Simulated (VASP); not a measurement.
NaBr (rock salt): the bulk modulus from VASP (plane waves, PAW) at several levels of theory. Static lattice, third-order Birch-Murnaghan fit over five volumes. SCAN's energies scatter about the fit by 0.12 meV/atom (the other levels' by 0.02 or less), so its bulk modulus is rough, and its order against r2SCAN and PBEsol isn't settled.

| level | bulk modulus (GPa) |
|---|---|
| LDA | 26.5 |
| PBE | 19.4 |
| PBEsol | 21.5 |
| SCAN | 23.6 |
| r2SCAN | 22.2 |

The cell of the LDA run:

NaBr is taken in the cubic space group Fm-3m (No. 225), the rock salt structure, Pearson symbol cF8. Conventional cell: a = 5.788 Å, b = 5.788 Å, c = 5.788 Å, α = 90.00°, β = 90.00°, γ = 90.00°. Na on 4a is surrounded by 6 Br at 2.894 Å (octahedral). Br on 4b sees 6 Na at 2.894 Å (octahedral). (Neighbours: up to the widest gap in distance over summed covalent radii, below 1.35, at either atom; cation-cation and far metal-metal contacts left out.)
(The calculation used a cell of 2 atoms; values per cell refer to that cell.)

Only levels that ran to the end are used. Left out are those held back, those with too coarse a band path, GW runs whose mesh misses a band edge, hybrids' fits of cells that aren't cubic and levels without matching references; a question may draw on a part of the rest.

The compound is NaBr in the rock salt structure.
